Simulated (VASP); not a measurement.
Computed with HSE06 screened hybrid, VASP's PBE PAW potentials (set 64) (plane waves; VASP 6.6.1).

A VASP calculation is set up with these files.

### POSCAR
```
Ga31ZnAs32
1
   11.5222104216     0.0000000000     0.0000000000
    0.0000000000    11.5222104216     0.0000000000
    0.0000000000     0.0000000000    11.5222104216
Ga As Zn
31 32 1
Direct
  0.5000302470   0.0001838161   0.0002289489
  0.7495991157   0.2502664887   0.9999739384
  0.7495730209   0.9996620855   0.2505228359
  0.9999874971   0.9999825304   0.0000204183
  0.2505641368   0.2504834054   0.0005813577
  0.4999629942   0.4999332522   0.0002329964
  0.7495783639   0.7496331929   0.0003628056
  0.2505498306   0.0006051056   0.2505813078
  0.5024992186   0.2515501577   0.2515459526
  0.7487579290   0.4977211999   0.2514704353
  0.4999773267   0.0000836410   0.5000349065
  0.7487625317   0.2513855002   0.4976756438
  0.7495684558   0.0003509744   0.7495690181
  0.9999256557   0.5000218774   0.0003197384
  0.2502873207   0.7497266402   0.9999488614
  0.0004460058   0.2505345729   0.2505197562
  0.2514410317   0.5026170601   0.2514785016
  0.4975913817   0.7487530489   0.2514164144
  0.9998606556   0.0000082994   0.5001392702
  0.2512740877   0.2513410188   0.5025864692
  0.7486160051   0.7486232588   0.5025863872
  0.2504001645   0.9997050419   0.7496218937
  0.4975386355   0.2512636606   0.7489392620
  0.7488789075   0.5023409591   0.7490919417
  0.9996843257   0.7496660736   0.2505061768
  0.0000579259   0.4999754146   0.5000070766
  0.2513272960   0.7488376224   0.4975454231
  0.9998022404   0.2503262611   0.7496422043
  0.2509148078   0.4977568104   0.7491632388
  0.5024842390   0.7488088780   0.7490158424
  0.0002180749   0.7497587223   0.7495632447
  0.6248593659   0.1248947986   0.1251123567
  0.8751311936   0.3750881195   0.1250292238
  0.8751725198   0.1249073616   0.3751290312
  0.1250731437   0.1250972679   0.1251126960
  0.3751929698   0.3751880691   0.1259384156
  0.6248318870   0.6248836945   0.1257961357
  0.8749253086   0.8749741781   0.1250899311
  0.3752319185   0.1258836600   0.3752458441
  0.6239622454   0.3763466702   0.3763412561
  0.8743565630   0.6249496886   0.3752561109
  0.6248383381   0.1257599586   0.6248554595
  0.8744256029   0.3751276791   0.6249591072
  0.8749584563   0.1250283615   0.8749805883
  0.1248276630   0.6249050400   0.1250062290
  0.3751007683   0.8752933214   0.1250101538
  0.1258255429   0.3752122198   0.3751699444
  0.3760411177   0.6241991572   0.3761169404
  0.6248608368   0.8743131815   0.3752433187
  0.1248383772   0.1247817544   0.6249358508
  0.3756668242   0.3760796315   0.6245406713
  0.6241127937   0.6239872848   0.6245278939
  0.8750509943   0.8752013777   0.6249171844
  0.3750565667   0.1248260296   0.8752778727
  0.6249066975   0.3750314084   0.8745649367
  0.8752954541   0.6249815270   0.8753197751
  0.1248618792   0.8753324418   0.3751432426
  0.1256450100   0.6249772460   0.6248249905
  0.3751768416   0.8743478024   0.6249127931
  0.1247151972   0.3750181613   0.8754546801
  0.3750744447   0.6249650764   0.8745975435
  0.6249403792   0.8753579739   0.8753152582
  0.1250249068   0.8749955480   0.8749604749
  0.4997057633   0.5000647391   0.5007118218
```

### INCAR
```
AEXX = 0.25
ALGO = Normal
EDIFF = 1E-5
ENCUT = 400
GGA = PE
HFSCREEN = 0.2
ISIF = 0
ISMEAR = 0
ISPIN = 2
ISYM = 0
LASPH = T
LCHARG = F
LHFCALC = T
LMAXMIX = 4
LORBIT = 10
LREAL = Auto
LWAVE = F
MAGMOM = 64*0.0156
NELECT = 267.0
NELM = 50
NELMIN = 4
NUPDOWN = 1
PREC = Normal
PRECFOCK = Fast
SIGMA = 0.05
SYSTEM = Ga31ZnAs32
```

File KPOINTS:
```
K-points
0
G
 1 1 1
```

POTCAR, in this order: Ga As Zn (PBE.64 set). Program: vasp_gam. Read from the step before: WAVECAR.

Output of the run:

**OUTCAR**
```
 ion  position               nearest neighbor table
   1  0.500  0.000  0.000-  32 2.49  54 2.49  46 2.49  62 2.49
   2  0.750  0.250  1.000-  55 2.49  32 2.50  33 2.50  44 2.50
   3  0.750  1.000  0.251-  49 2.49  32 2.50  34 2.50  38 2.50
   4  1.000  1.000  0.000-  63 2.50  44 2.50  38 2.50  35 2.50
   5  0.251  0.250  0.001-  36 2.49  35 2.50  54 2.50  60 2.50
   6  0.500  0.500  0.000-  36 2.50  37 2.50  55 2.50  61 2.50
   7  0.750  0.750  0.000-  37 2.49  62 2.50  56 2.50  38 2.50
   8  0.251  0.001  0.251-  39 2.49  46 2.50  35 2.50  57 2.50
   9  0.502  0.252  0.252-  40 2.47  32 2.50  36 2.51  39 2.51
  10  0.749  0.498  0.251-  40 2.47  33 2.50  41 2.51  37 2.51
  11  0.500  0.000  0.500-  39 2.50  42 2.50  59 2.50  49 2.50
  12  0.749  0.251  0.498-  40 2.47  34 2.50  43 2.51  42 2.51
  13  0.750  0.000  0.750-  42 2.49  53 2.50  62 2.50  44 2.50
  14  1.000  0.500  0.000-  33 2.49  45 2.49  56 2.49  60 2.49
  15  0.250  0.750  1.000-  61 2.49  45 2.50  46 2.50  63 2.50
  16  0.000  0.251  0.251-  47 2.49  33 2.50  35 2.50  34 2.50
  17  0.251  0.503  0.251-  48 2.47  45 2.50  47 2.51  36 2.51
  18  0.498  0.749  0.251-  48 2.47  46 2.50  49 2.51  37 2.51
  19  1.000  0.000  0.500-  53 2.49  50 2.49  34 2.49  57 2.49
  20  0.251  0.251  0.503-  51 2.47  50 2.50  47 2.51  39 2.51
  21  0.749  0.749  0.503-  52 2.47  53 2.50  41 2.51  49 2.51
  22  0.250  1.000  0.750-  59 2.49  50 2.50  63 2.50  54 2.50
  23  0.498  0.251  0.749-  51 2.47  54 2.50  55 2.51  42 2.51
  24  0.749  0.502  0.749-  52 2.47  56 2.50  55 2.51  43 2.51
  25  1.000  0.750  0.251-  41 2.49  45 2.50  57 2.50  38 2.50
  26  0.000  0.500  0.500-  47 2.50  58 2.50  41 2.50  43 2.50
  27  0.251  0.749  0.498-  48 2.47  57 2.50  59 2.51  58 2.51
  28  1.000  0.250  0.750-  43 2.49  50 2.50  60 2.50  44 2.50
  29  0.251  0.498  0.749-  51 2.47  60 2.50  61 2.51  58 2.51
  30  0.502  0.749  0.749-  52 2.47  62 2.50  61 2.51  59 2.51
  31  0.000  0.750  0.750-  58 2.49  53 2.50  63 2.50  56 2.50
  32  0.625  0.125  0.125-   1 2.49   2 2.50   3 2.50   9 2.50
  33  0.875  0.375  0.125-  14 2.49  16 2.50   2 2.50  10 2.50
  34  0.875  0.125  0.375-  19 2.49   3 2.50  12 2.50  16 2.50
  35  0.125  0.125  0.125-   4 2.50   5 2.50   8 2.50  16 2.50
  36  0.375  0.375  0.126-   5 2.49   6 2.50   9 2.51  17 2.51
  37  0.625  0.625  0.126-   7 2.49   6 2.50  18 2.51  10 2.51
  38  0.875  0.875  0.125-   4 2.50   7 2.50   3 2.50  25 2.50
  39  0.375  0.126  0.375-   8 2.49  11 2.50   9 2.51  20 2.51
...
```

OSZICAR:
```
       N       E                     dE             d eps       ncg     rms          rms(c)
DAV:   1    -0.304212473444E+03   -0.30421E+03   -0.21473E+01   690   0.178E+01    0.134E+01
DAV:   2    -0.304440453905E+03   -0.22798E+00   -0.19972E+00   762   0.417E+00    0.925E+00
DAV:   3    -0.304392699658E+03    0.47754E-01   -0.73544E-02   813   0.684E-01    0.552E+00
DAV:   4    -0.304372164832E+03    0.20535E-01   -0.18052E-02   741   0.297E-01    0.315E+00
DAV:   5    -0.304365455244E+03    0.67096E-02   -0.48942E-03   744   0.118E-01    0.177E+00
DAV:   6    -0.304363179049E+03    0.22762E-02   -0.11089E-03   744   0.600E-02    0.986E-01
DAV:   7    -0.304362386405E+03    0.79264E-03   -0.30873E-04   720   0.345E-02    0.544E-01
DAV:   8    -0.304362130014E+03    0.25639E-03   -0.11029E-04   738   0.208E-02    0.296E-01
DAV:   9    -0.304362055493E+03    0.74522E-04   -0.36605E-05   612   0.124E-02    0.160E-01
DAV:  10    -0.304362037980E+03    0.17512E-04   -0.12914E-05   378   0.774E-03    0.875E-02
DAV:  11    -0.304362036726E+03    0.12540E-05   -0.52908E-06   369   0.483E-03
   1 F= -.30436204E+03 E0= -.30436204E+03  d E =-.190056E-14  mag=     1.0000
```

**OUTCAR**
```
------------------------ aborting loop because EDIFF is reached ----------------------------------------
  volume of cell :     1529.70
      direct lattice vectors                 reciprocal lattice vectors
    11.522210422  0.000000000  0.000000000     0.086788903  0.000000000  0.000000000
     0.000000000 11.522210422  0.000000000     0.000000000  0.086788903  0.000000000
     0.000000000  0.000000000 11.522210422     0.000000000  0.000000000  0.086788903
  FREE ENERGIE OF THE ION-ELECTRON SYSTEM (eV)
  ---------------------------------------------------
  free  energy   TOTEN  =      -304.3620367264 eV

  energy  without entropy=     -304.3620367264  energy(sigma->0) =     -304.36203673

  exchange ACFDT corr.  =         0.00000000  see jH, gK, PRB 81, 115126

 total charge

# of ion       s       p       d       tot
------------------------------------------
    1        1.096   1.196   0.138   2.430
    2        1.099   1.185   0.136   2.420
    3        1.099   1.185   0.136   2.421
    4        1.103   1.185   0.136   2.424
    5        1.099   1.186   0.136   2.421
    6        1.102   1.184   0.136   2.423
    7        1.099   1.185   0.136   2.420
    8        1.099   1.186   0.136   2.421
    9        1.099   1.189   0.138   2.425
   10        1.098   1.188   0.138   2.424
   11        1.102   1.185   0.136   2.423
   12        1.099   1.188   0.138   2.424
   13        1.099   1.186   0.136   2.421
   14        1.096   1.196   0.138   2.430
   15        1.099   1.185   0.136   2.420
   16        1.099   1.186   0.136   2.421
   17        1.099   1.189   0.138   2.425
   18        1.099   1.189   0.138   2.425
   19        1.096   1.196   0.138   2.430
   20        1.099   1.188   0.138   2.424
   21        1.099   1.188   0.137   2.424
   22        1.099   1.186   0.136   2.421
   23        1.099   1.188   0.138   2.424
   24        1.099   1.188   0.138   2.424
   25        1.099   1.185   0.136   2.420
   26        1.102   1.184   0.136   2.423
   27        1.099   1.189   0.138   2.425
   28        1.099   1.186   0.136   2.421
   29        1.098   1.188   0.138   2.424
   30        1.099   1.188   0.137   2.424
   31        1.099   1.185   0.136   2.420
   32        1.220   1.629   0.026   2.874
   33        1.220   1.629   0.026   2.874
   34        1.220   1.628   0.026   2.873
   35        1.222   1.626   0.025   2.873
   36        1.223   1.624   0.025   2.872
   37        1.223   1.623   0.025   2.871
   38        1.222   1.626   0.025   2.874
   39        1.223   1.624   0.025   2.871
   40        1.218   1.641   0.026   2.886
   41        1.223   1.623   0.025   2.871
   42        1.223   1.623   0.025   2.871
   43        1.223   1.623   0.025   2.871
   44        1.222   1.626   0.025   2.873
   45        1.220   1.629   0.026   2.874
   46        1.220   1.628   0.026   2.874
   47        1.223   1.623   0.025   2.871
   48        1.218   1.642   0.026   2.887
   49        1.223   1.623   0.025   2.871
   50        1.220   1.629   0.026   2.874
   51        1.218   1.642   0.026   2.887
   52        1.218   1.642   0.026   2.887
   53        1.220   1.629   0.026   2.874
   54        1.220   1.629   0.026   2.874
   55        1.223   1.623   0.025   2.871
   56        1.220   1.629   0.026   2.874
   57        1.220   1.628   0.026   2.873
   58        1.223   1.623   0.025   2.871
   59        1.223   1.623   0.025   2.871
   60        1.220   1.629   0.026   2.874
   61        1.223   1.623   0.025   2.870
   62        1.220   1.629   0.026   2.874
   63        1.222   1.626   0.025   2.874
   64        0.526   0.488   9.792  10.806
--------------------------------------------------
tot         73.658  89.391  14.855 177.904

 magnetization (x)

# of ion       s       p       d       tot
------------------------------------------
    1        0.010   0.000  -0.000   0.010
    2        0.017   0.001  -0.000   0.018
    3        0.017   0.001  -0.000   0.018
    4        0.022   0.001  -0.000   0.023
    5        0.017   0.001  -0.000   0.017
    6        0.022   0.001  -0.000   0.023
    7        0.017   0.001  -0.000   0.017
    8        0.017   0.001  -0.000   0.017
    9        0.016   0.001  -0.000   0.016
   10        0.016   0.001  -0.000   0.016
   11        0.022   0.001  -0.000   0.023
   12        0.016   0.001  -0.000   0.016
   13        0.017   0.001  -0.000   0.017
   14        0.010   0.000  -0.000   0.010
   15        0.017   0.001  -0.000   0.018
   16        0.017   0.001  -0.000   0.018
   17        0.016   0.001  -0.000   0.016
   18        0.016   0.001  -0.000   0.016
   19        0.010   0.000  -0.000   0.010
   20        0.016   0.001  -0.000   0.016
   21        0.016   0.001  -0.000   0.016
...
```
(Selected blocks of OUTCAR.)

The cell is charged, with a uniform compensating background. The supercell is sampled at Γ alone, which is coarse: total energies, pressure and levels can be off, energies of defects by several tenths of an eV.

The cell is a supercell with a defect, built from GaAs (zinc blende): Zn_Ga, charge -2. Zn on a Ga site is a single acceptor, filled at charge -1. The further electron here goes into the host's conduction band and spreads over the whole cell, as the small, even site moments show, so this is not a localised charge state of the defect. The cell's shape comes from a PBE relaxation.
